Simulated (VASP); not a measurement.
Given:

```xyz
5
Lattice="4.0093 0.0000 0.0000 0.0000 4.0093 0.0000 0.0000 0.0000 4.0093" Properties=species:S:1:pos:R:3 pbc="T T T"
Na     0.0000     0.0000     0.0000
Nb     2.0047     2.0047     2.0047
O      2.0047     2.0047     0.0000
O      0.0000     2.0047     2.0047
O      2.0047     0.0000     2.0047
```

Computed with PBE GGA, VASP's PBE PAW potentials (set 64) (plane waves; VASP). Numerical set-up: 520 eV cut-off, 4×4×4 Γ-centred mesh, Gaussian smearing of 0.050 eV, potentials Na_pv Nb_sv O.

Q: What does the run give for the energy per atom (σ→0), pressure, band gap (on the k-mesh) with the smallest direct gap where there is one?

A: 
```yaml
band gap (on the k-mesh): 1.56 eV
smallest direct gap (on the k-mesh): 2.33 eV
energy per atom (σ→0): -7.783 eV/atom
pressure: -4.54 GPa
```

The structure comes from a computed database's NaNbO3 entry (Pm-3m); how it stands against other phases isn't given here. The cell was not relaxed at this level.
